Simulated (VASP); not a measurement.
Computed with PBEsol GGA, VASP's PBE PAW potentials (set 64) (plane waves; VASP).

Input for VASP

**INCAR**
```
SYSTEM=GaN(110) slab
PREC=Normal; ENCUT=450; LREAL=F
LASPH=T
EDIFF=1E-5; NELM=100; NELMIN=4
ALGO=Normal; LMAXMIX=4
ISMEAR=0; SIGMA=0.05
GGA=PS
IBRION=2; NSW=50; ISIF=2
EDIFFG=-0.03
LWAVE=T; LCHARG=F
DIPOL=0.5 0.5 0.5
LDIPOL=T; IDIPOL=3
```

File POSCAR:
```
GaN(110) slab
1
    4.4952510105     0.0000000000     0.0000000000
    0.0000000000     3.1786228198    -0.0000000000
   -0.0000000000    -0.0000000000    24.4537358625
Ga N
6 6
Direct
  0.0000000000   0.0000000000   0.6624810000
  0.5000000000   0.5000000000   0.5974890000
  0.0000000000   0.0000000000   0.5324960000
  0.5000000000   0.5000000000   0.4675040000
  0.0000000000   0.0000000000   0.4025110000
  0.5000000000   0.5000000000   0.3375190000
  0.2500000000   0.0000000000   0.5974890000
  0.7500000000   0.5000000000   0.6624810000
  0.2500000000   0.0000000000   0.4675040000
  0.7500000000   0.5000000000   0.5324960000
  0.2500000000   0.0000000000   0.3375190000
  0.7500000000   0.5000000000   0.4025110000
```

File KPOINTS:
```
Regular mesh
0
Gamma
5 6 1
0 0 0
```

POTCAR, in this order: Ga_d N (PBE.64 set). Program: vasp_std.

The resulting files:

**OSZICAR**
```
...
   4 F= -.75225950E+02 E0= -.75225950E+02  d E =-.110126E+00
       N       E                     dE             d eps       ncg     rms          rms(c)
DAV:   1    -0.751975949359E+02    0.28352E-01   -0.10779E+01  1768   0.150E+01    0.352E-01
DAV:   2    -0.752436239797E+02   -0.46029E-01   -0.47162E-01  2080   0.428E+00    0.186E-01
DAV:   3    -0.752447482486E+02   -0.11243E-02   -0.19598E-02  1952   0.137E+00    0.133E-01
DAV:   4    -0.752444487684E+02    0.29948E-03   -0.27975E-03  2056   0.129E+00    0.730E-02
DAV:   5    -0.752444713956E+02   -0.22627E-04   -0.20569E-03  2320   0.330E-01    0.380E-02
DAV:   6    -0.752444491250E+02    0.22271E-04   -0.16404E-04  2200   0.312E-01    0.198E-02
DAV:   7    -0.752444647618E+02   -0.15637E-04   -0.88546E-05  1768   0.117E-01    0.108E-02
DAV:   8    -0.752444794741E+02   -0.14712E-04   -0.12810E-05  1200   0.864E-02    0.487E-03
DAV:   9    -0.752445062326E+02   -0.26759E-04   -0.45650E-05  1608   0.451E-02    0.346E-03
DAV:  10    -0.752445164463E+02   -0.10214E-04   -0.23436E-06  1160   0.217E-02    0.187E-03
DAV:  11    -0.752445362412E+02   -0.19795E-04   -0.44220E-06  1120   0.121E-02    0.209E-03
DAV:  12    -0.752445441579E+02   -0.79167E-05   -0.13769E-06  1208   0.130E-02
   5 F= -.75244544E+02 E0= -.75244544E+02  d E =-.128720E+00
       N       E                     dE             d eps       ncg     rms          rms(c)
DAV:   1    -0.752348012988E+02    0.97349E-02   -0.68023E+00  1576   0.122E+01    0.295E-01
DAV:   2    -0.752591000242E+02   -0.24299E-01   -0.25678E-01  2080   0.421E+00    0.173E-01
DAV:   3    -0.752612975751E+02   -0.21976E-02   -0.30213E-02  2040   0.171E+00    0.116E-01
DAV:   4    -0.752612570566E+02    0.40519E-04   -0.42361E-03  2096   0.148E+00    0.806E-02
DAV:   5    -0.752613755660E+02   -0.11851E-03   -0.30893E-03  2344   0.349E-01    0.329E-02
DAV:   6    -0.752613816149E+02   -0.60489E-05   -0.60920E-04  1968   0.583E-01    0.143E-02
DAV:   7    -0.752613872283E+02   -0.56133E-05   -0.71831E-05  1904   0.134E-01
   6 F= -.75261387E+02 E0= -.75261387E+02  d E =-.168431E-01
       N       E                     dE             d eps       ncg     rms          rms(c)
DAV:   1    -0.752596351043E+02    0.17465E-02   -0.81487E-01  1560   0.418E+00    0.101E-01
DAV:   2    -0.752623961586E+02   -0.27611E-02   -0.29217E-02  2008   0.139E+00    0.585E-02
DAV:   3    -0.752626459071E+02   -0.24975E-03   -0.34373E-03  2040   0.579E-01    0.386E-02
DAV:   4    -0.752626399304E+02    0.59767E-05   -0.47004E-04  2088   0.486E-01    0.259E-02
DAV:   5    -0.752626570992E+02   -0.17169E-04   -0.35900E-04  2152   0.111E-01    0.108E-02
DAV:   6    -0.752626579238E+02   -0.82460E-06   -0.65542E-05  1712   0.189E-01
   7 F= -.75262658E+02 E0= -.75262658E+02  d E =-.181138E-01
       N       E                     dE             d eps       ncg     rms          rms(c)
DAV:   1    -0.752540898824E+02    0.85672E-02   -0.47919E+00  1576   0.103E+01    0.222E-01
DAV:   2    -0.752706486736E+02   -0.16559E-01   -0.17424E-01  2096   0.265E+00    0.130E-01
DAV:   3    -0.752709893195E+02   -0.34065E-03   -0.86056E-03  2128   0.966E-01    0.941E-02
DAV:   4    -0.752707485188E+02    0.24080E-03   -0.15855E-03  1928   0.701E-01    0.436E-02
DAV:   5    -0.752707484481E+02    0.70673E-07   -0.96401E-04  2528   0.444E-01    0.212E-02
DAV:   6    -0.752707644437E+02   -0.15996E-04   -0.24427E-04  1992   0.144E-01    0.151E-02
DAV:   7    -0.752707707065E+02   -0.62628E-05   -0.46884E-05  1560   0.642E-02
   8 F= -.75270771E+02 E0= -.75270771E+02  d E =-.811278E-02
       N       E                     dE             d eps       ncg     rms          rms(c)
DAV:   1    -0.752702223171E+02    0.54213E-03   -0.28862E-01  1608   0.253E+00    0.539E-02
DAV:   2    -0.752711715368E+02   -0.94922E-03   -0.10137E-02  2016   0.713E-01    0.345E-02
DAV:   3    -0.752712121897E+02   -0.40653E-04   -0.78592E-04  2040   0.375E-01    0.240E-02
DAV:   4    -0.752712062297E+02    0.59599E-05   -0.14278E-04  1792   0.202E-01    0.143E-02
DAV:   5    -0.752712123823E+02   -0.61526E-05   -0.93495E-05  1856   0.122E-01
   9 F= -.75271212E+02 E0= -.75271212E+02  d E =-.855446E-02
       N       E                     dE             d eps       ncg     rms          rms(c)
DAV:   1    -0.752678296989E+02    0.33765E-02   -0.14384E+00  1536   0.503E+00    0.160E-01
DAV:   2    -0.752724129233E+02   -0.45832E-02   -0.51837E-02  1952   0.201E+00    0.974E-02
DAV:   3    -0.752727934864E+02   -0.38056E-03   -0.72422E-03  1864   0.627E-01    0.645E-02
DAV:   4    -0.752727027394E+02    0.90747E-04   -0.87328E-04  2152   0.979E-01    0.421E-02
DAV:   5    -0.752727018619E+02    0.87749E-06   -0.68782E-04  2688   0.326E-01    0.169E-02
DAV:   6    -0.752727114108E+02   -0.95489E-05   -0.23193E-04  2104   0.307E-01    0.966E-03
DAV:   7    -0.752727119462E+02   -0.53535E-06   -0.15328E-05  1112   0.152E-01
  10 F= -.75272712E+02 E0= -.75272712E+02  d E =-.149956E-02
       N       E                     dE             d eps       ncg     rms          rms(c)
DAV:   1    -0.752726287399E+02    0.82671E-04   -0.65924E-02  1552   0.108E+00    0.334E-02
DAV:   2    -0.752728462307E+02   -0.21749E-03   -0.24422E-03  1984   0.420E-01    0.223E-02
DAV:   3    -0.752728623574E+02   -0.16127E-04   -0.31178E-04  1848   0.133E-01    0.152E-02
DAV:   4    -0.752728578729E+02    0.44845E-05   -0.36631E-05  1472   0.206E-01
  11 F= -.75272858E+02 E0= -.75272858E+02  d E =-.164549E-02
       N       E                     dE             d eps       ncg     rms          rms(c)
DAV:   1    -0.752719960555E+02    0.86630E-03   -0.43531E-01  1600   0.309E+00    0.763E-02
DAV:   2    -0.752735073554E+02   -0.15113E-02   -0.16089E-02  2080   0.946E-01    0.413E-02
DAV:   3    -0.752736055352E+02   -0.98180E-04   -0.14621E-03  2024   0.450E-01    0.292E-02
DAV:   4    -0.752736021623E+02    0.33729E-05   -0.21296E-04  1896   0.283E-01    0.179E-02
DAV:   5    -0.752736126095E+02   -0.10447E-04   -0.18844E-04  2024   0.792E-02    0.746E-03
DAV:   6    -0.752736121273E+02    0.48221E-06   -0.10368E-05   992   0.458E-02
  12 F= -.75273612E+02 E0= -.75273612E+02  d E =-.754254E-03
       N       E                     dE             d eps       ncg     rms          rms(c)
DAV:   1    -0.752734481138E+02    0.16450E-03   -0.80685E-02  1600   0.133E+00    0.331E-02
DAV:   2    -0.752737314939E+02   -0.28338E-03   -0.29800E-03  2128   0.363E-01    0.171E-02
DAV:   3    -0.752737429298E+02   -0.11436E-04   -0.19123E-04  2000   0.155E-01    0.120E-02
DAV:   4    -0.752737412020E+02    0.17278E-05   -0.23905E-05  1128   0.103E-01
  13 F= -.75273741E+02 E0= -.75273741E+02  d E =-.883329E-03
       N       E                     dE             d eps       ncg     rms          rms(c)
DAV:   1    -0.752730587860E+02    0.68414E-03   -0.31938E-01  1552   0.257E+00    0.704E-02
DAV:   2    -0.752741103218E+02   -0.10515E-02   -0.11470E-02  2168   0.710E-01    0.397E-02
DAV:   3    -0.752741737536E+02   -0.63432E-04   -0.10065E-03  1944   0.294E-01    0.278E-02
DAV:   4    -0.752741652243E+02    0.85293E-05   -0.12597E-04  1960   0.286E-01    0.167E-02
DAV:   5    -0.752741664701E+02   -0.12458E-05   -0.81266E-05  1784   0.710E-02
  14 F= -.75274166E+02 E0= -.75274166E+02  d E =-.425268E-03
       N       E                     dE             d eps       ncg     rms          rms(c)
DAV:   1    -0.752741584769E+02    0.67474E-05   -0.20329E-03  1648   0.227E-01    0.583E-03
DAV:   2    -0.752741667905E+02   -0.83136E-05   -0.92932E-05  1728   0.847E-02    0.421E-03
DAV:   3    -0.752741675707E+02   -0.78018E-06   -0.12056E-05   952   0.521E-02    0.284E-03
DAV:   4    -0.752741677835E+02   -0.21284E-06   -0.37321E-06   952   0.265E-02
  15 F= -.75274168E+02 E0= -.75274168E+02  d E =-.426582E-03
```

**OUTCAR**
```
------------------------ aborting loop because EDIFF is reached ----------------------------------------
  FORCE on cell =-STRESS in cart. coord.  units (eV):
  Direction    XX          YY          ZZ          XY          YZ          ZX
  --------------------------------------------------------------------------------------
  Total       -0.5553918      1.0423099     -1.1552967      0.0000000      0.0000000      0.0000000
  in kB       -2.5466652      4.7793549     -5.2974389      0.0000000      0.0000000      0.0000000
  external PRESSURE =      -1.0215830 kB  Pullay stress =       0.0000000 kB
  volume of cell :      349.41
      direct lattice vectors                 reciprocal lattice vectors
     4.495251010  0.000000000  0.000000000     0.222456988  0.000000000  0.000000000
     0.000000000  3.178622820  0.000000000     0.000000000  0.314601655  0.000000000
     0.000000000  0.000000000 24.453735863     0.000000000  0.000000000  0.040893547
 POSITION                                       TOTAL-FORCE (eV/Angst)
 -----------------------------------------------------------------------------------
      4.30890      0.00000     15.99725        -0.001968      0.000000     -0.008221
      2.27438      1.58931     14.66741        -0.002847      0.000000     -0.014080
      0.03759      0.00000     13.00333         0.007113      0.000000      0.011674
      2.28522      1.58931     11.45041         0.007113      0.000000     -0.011674
      0.02676      0.00000      9.78633        -0.002847      0.000000      0.014080
      2.06127      1.58931      8.45649        -0.001968      0.000000      0.008221
      1.17259      0.00000     14.62809         0.007241      0.000000     -0.018271
      3.40954      1.58931     16.24069         0.014657      0.000000     -0.012872
      1.15895      0.00000     11.42229        -0.024197      0.000000      0.013312
      3.40657      1.58931     13.03144        -0.024197      0.000000     -0.013312
      1.16191      0.00000      8.21305         0.014657      0.000000      0.012872
      3.42022      1.58931      9.82565         0.007241      0.000000      0.018271
 -----------------------------------------------------------------------------------
    total drift:                                0.011640      0.000000      0.000165
  FREE ENERGIE OF THE ION-ELECTRON SYSTEM (eV)
  ---------------------------------------------------
  free  energy   TOTEN  =       -75.2741677835 eV

  energy  without entropy=      -75.2741677835  energy(sigma->0) =      -75.27416778

 reached required accuracy - stopping structural energy minimisation
```
(Selected blocks of OUTCAR.)

File CONTCAR:
```
GaN(110) slab
   1.00000000000000
     4.4952510104999996    0.0000000000000000    0.0000000000000000
     0.0000000000000000    3.1786228198000002    0.0000000000000000
     0.0000000000000000    0.0000000000000000   24.4537358625000003
  Ga              N
     6     6
Direct
     0.9585441533066531    0.0000000000000000    0.6541841992199080
     0.5059518765938089    0.5000000000000000    0.5998023625485804
     0.0083621509301691    0.0000000000000000    0.5317521196859544
     0.5083621509301691    0.5000000000000000    0.4682478803140458
     0.0059518765938088    0.0000000000000000    0.4001976374514198
     0.4585441533066529    0.5000000000000000    0.3458158007800921
     0.2608507860370389    0.0000000000000000    0.5981943330825166
     0.7584752993362438    0.5000000000000000    0.6641393987480697
     0.2578157337960864    0.0000000000000000    0.4670981349335593
     0.7578157337960862    0.5000000000000000    0.5329018650664408
     0.2584752993362440    0.0000000000000000    0.3358606012519303
     0.7608507860370388    0.5000000000000000    0.4018056669174833
```

At this cut-off the stress carries a Pulay error, which pulls relaxed volumes low.

The cell is a thin slab with vacuum, built from GaN (zinc blende, a metastable form; wurtzite is the usual one): (110) face.
